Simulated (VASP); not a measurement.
OSZICAR of a VASP run on SrTe (rock salt):

**OSZICAR**
```
       N       E                     dE             d eps       ncg     rms          rms(c)
DAV:   1     0.707527851648E+02    0.70753E+02   -0.70112E+03   480   0.115E+03
DAV:   2    -0.281963099714E+01   -0.73572E+02   -0.68940E+02   564   0.200E+02
DAV:   3    -0.763911708520E+01   -0.48195E+01   -0.47898E+01   740   0.460E+01
DAV:   4    -0.785799861203E+01   -0.21888E+00   -0.21872E+00   732   0.859E+00
DAV:   5    -0.786108251888E+01   -0.30839E-02   -0.30836E-02   656   0.106E+00    0.117E+01
DAV:   6    -0.774794755454E+01    0.11313E+00   -0.26460E-01   596   0.296E+00    0.709E+00
DAV:   7    -0.776785101816E+01   -0.19903E-01   -0.29844E-01   684   0.360E+00    0.118E+00
DAV:   8    -0.777119442369E+01   -0.33434E-02   -0.31730E-02   580   0.964E-01    0.285E-01
DAV:   9    -0.777167144295E+01   -0.47702E-03   -0.11373E-03   640   0.263E-01    0.114E-01
DAV:  10    -0.777227467820E+01   -0.60324E-03   -0.61381E-04   580   0.166E-01    0.203E-02
DAV:  11    -0.777234321283E+01   -0.68535E-04   -0.76968E-05   608   0.553E-02    0.251E-02
DAV:  12    -0.777235409623E+01   -0.10883E-04   -0.21712E-05   596   0.286E-02    0.173E-03
DAV:  13    -0.777235441070E+01   -0.31447E-06   -0.96606E-07   688   0.545E-03    0.123E-03
DAV:  14    -0.777235448241E+01   -0.71710E-07   -0.93172E-08   552   0.203E-03
   1 F= -.77723545E+01 E0= -.77723545E+01  d E =-.217941E-12
```

Problem. Which electronic solver shows in the log?

Solution. It is blocked Davidson (ALGO = Normal, or the opening steps of other solvers). The INCAR had ALGO = Normal.

Problem. Can the final energy be trusted as converged?

Solution. The calculation finished and met its thresholds. It stopped with EDIFF = 1E-7, NELM = 100 (revPBE GGA, plane waves, VASP's PBE PAW potentials (set 64)).

The compound is SrTe in the rock salt structure. This cell is one point of a volume scan, at 1.06 of the reference volume.
